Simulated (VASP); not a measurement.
## GeSe in VASP 6.6.1, single-point calculation

INCAR

```
EDIFF = 1E-7
LWAVE = .FALSE.
LREAL = .FALSE.
IBRION = -1
NELM = 84
ISIF = 2
ENCUT = 520
NELECT = 19.9
NBANDS = 17
PREC = Accurate
ISMEAR = -1
NSW = 0
LASPH = .TRUE.
SIGMA = 0.02
LCHARG = .FALSE.
GGA = PE
```

KPOINTS

```
KPOINTS created by Atomic Simulation Environment
0
Gamma
8 8 8
0 0 0
```

POSCAR

```
Ge Se
 1.0000000000000000
    -0.1007992281000000    2.7944180542999999    2.7944180542999999
     2.7944180542999999   -0.1007992281000000    2.7944180542999999
     2.7944180542999999    2.7944180542999999   -0.1007992281000000
 Ge  Se
   1   1
Cartesian
  0.0000000000000000  0.0000000000000000  0.0000000000000000
  2.7440184402499992  2.7440184402499992  2.7440184402499996
```

The recommended PBE PAW datasets give the neutral cell 20 valence electrons.

Command

```
mpirun -np 1 vasp_std
```

OSZICAR

```
N       E                     dE             d eps       ncg     rms          rms(c)
DAV:   1     0.115551779697E+03    0.11555E+03   -0.92610E+03  2393   0.224E+03
DAV:   2     0.543357737095E+01   -0.11012E+03   -0.10605E+03  2394   0.449E+02
DAV:   3    -0.859738349121E+01   -0.14031E+02   -0.13921E+02  2641   0.101E+02
DAV:   4    -0.896858136932E+01   -0.37120E+00   -0.37085E+00  2726   0.163E+01
DAV:   5    -0.897336053630E+01   -0.47792E-02   -0.47788E-02  2735   0.223E+00    0.279E+00
DAV:   6    -0.887774007789E+01    0.95620E-01   -0.25432E-01  3317   0.361E+00    0.165E+00
DAV:   7    -0.887873970606E+01   -0.99963E-03   -0.47254E-02  2527   0.107E+00    0.791E-01
DAV:   8    -0.888073915775E+01   -0.19995E-02   -0.69258E-03  2909   0.939E-01    0.114E-01
DAV:   9    -0.888056307395E+01    0.17608E-03   -0.14349E-03  3114   0.422E-01    0.406E-02
DAV:  10    -0.888059219602E+01   -0.29122E-04   -0.17856E-04  2615   0.775E-02    0.982E-03
DAV:  11    -0.888059498348E+01   -0.27875E-05   -0.14366E-05  3019   0.466E-02    0.277E-03
DAV:  12    -0.888059487174E+01    0.11174E-06   -0.81367E-07  2897   0.144E-02    0.106E-03
DAV:  13    -0.888059470566E+01    0.16608E-06   -0.10319E-07  2140   0.441E-03    0.434E-04
DAV:  14    -0.888059465542E+01    0.50240E-07   -0.25128E-08  1328   0.110E-03
   1 F= -.88805947E+01 E0= -.88802671E+01  d E =-.655194E-03
```

From OUTCAR

```
k-points           NKPTS =     65   k-points in BZ     NKDIM =     65   number of bands    NBANDS=     17

   NELECT =      19.9000    total number of electrons

   dimension x,y,z NGX =    30 NGY =   30 NGZ =   30
   dimension x,y,z NGXF=    60 NGYF=   60 NGZF=   60

  energy-cutoff  :      520.00
  volume of cell :       46.00
      direct lattice vectors                 reciprocal lattice vectors
    -0.100799228  2.794418054  2.794418054    -0.169526640  0.175870580  0.175870580
     2.794418054 -0.100799228  2.794418054     0.175870580 -0.169526640  0.175870580
     2.794418054  2.794418054 -0.100799228     0.175870580  0.175870580 -0.169526640

 k-points in reciprocal lattice and weights: KPOINTS created by Atomic Simulation Env
   0.00000000  0.00000000  0.00000000       0.002
   0.12500000  0.00000000 -0.00000000       0.012
   0.25000000  0.00000000 -0.00000000       0.012
   0.37500000  0.00000000  0.00000000       0.012
   0.50000000  0.00000000 -0.00000000       0.006
   0.12500000  0.12500000  0.00000000       0.012
   0.25000000  0.12500000  0.00000000       0.023
   0.37500000  0.12500000  0.00000000       0.023
   ...

 E-fermi :   4.3074

 k-point     1 :       0.0000    0.0000    0.0000
  band No.  band energies     occupation
      1     -20.3724      2.00000
      2     -20.3724      2.00000
      3     -20.3701      2.00000
      4     -20.3691      2.00000
      5     -20.3691      2.00000
      6      -9.7744      2.00000
      7      -0.8451      2.00000
      8       2.4543      2.00000
      9       2.4543      2.00000
     10       2.9744      2.00000
     11       8.6833      0.00000
     12       8.8881      0.00000
     13       8.8881      0.00000
     14      10.6927      0.00000
     15      10.6927      0.00000
     16      11.5399      0.00000
     17      13.2472      0.00000

 k-point     2 :       0.1250    0.0000   -0.0000
  band No.  band energies     occupation
      1     -20.3728      2.00000
      2     -20.3723      2.00000
      3     -20.3697      2.00000
      4     -20.3691      2.00000
      5     -20.3686      2.00000
      6      -9.6329      2.00000
      7      -1.5122      2.00000
      8       2.4839      2.00000
      9       2.8444      2.00000
     10       3.0271      2.00000
     11       7.9748      0.00000
     12       8.1305      0.00000
     13       8.2219      0.00000
     14      10.8839      0.00000
     15      11.0646      0.00000
     16      11.8460      0.00000
     17      14.2729      0.00000

 k-point     3 :       0.2500    0.0000   -0.0000
  band No.  band energies     occupation
      1     -20.3738      2.00000
      2     -20.3726      2.00000
      3     -20.3690      2.00000
      4     -20.3682      2.00000
      5     -20.3674      2.00000
      6      -9.2391      2.00000
      7      -2.8065      2.00000
      8       2.5844      2.00000
      9       2.9367      2.00000
     10       3.6829      2.00000
     11       6.7725      0.00000
     12       6.8838      0.00000
     13       7.0990      0.00000
     14      11.4317      0.00000
     15      12.1074      0.00000
     16      12.9690      0.00000
     17      16.4876      0.00000

 ...

  Total       -1.4337158     -1.4337158     -1.4337158      0.2730287      0.2730287      0.2730287
  in kB      -49.9337636    -49.9337636    -49.9337636      9.5091028      9.5091028      9.5091028
  external PRESSURE =     -49.9337636 kB  Pullay stress =       0.0000000 kB

 POSITION                                       TOTAL-FORCE (eV/Angst)
 -----------------------------------------------------------------------------------
      0.00000      0.00000      0.00000        -0.000000      0.000000     -0.000000
      2.74402      2.74402      2.74402         0.000000     -0.000000      0.000000
 -----------------------------------------------------------------------------------
    total drift:                               -0.000000      0.000000      0.000000

  FREE ENERGIE OF THE ION-ELECTRON SYSTEM (eV)
  ---------------------------------------------------
  free  energy   TOTEN  =        -8.8805946554 eV

  energy  without entropy=       -8.8799394613  energy(sigma->0) =       -8.88026706
```

It converged. Results: pressure -5.0 GPa.

The cell is charged and sits in a uniform background.

On sound settings PBE gives a gap of -0.33 eV on its mesh and a pressure of -0.8 GPa for the intended cell.

The run took about 42 s on one core of a shared host (Intel Xeon Platinum 8488C) and held 0.2 GiB at most.
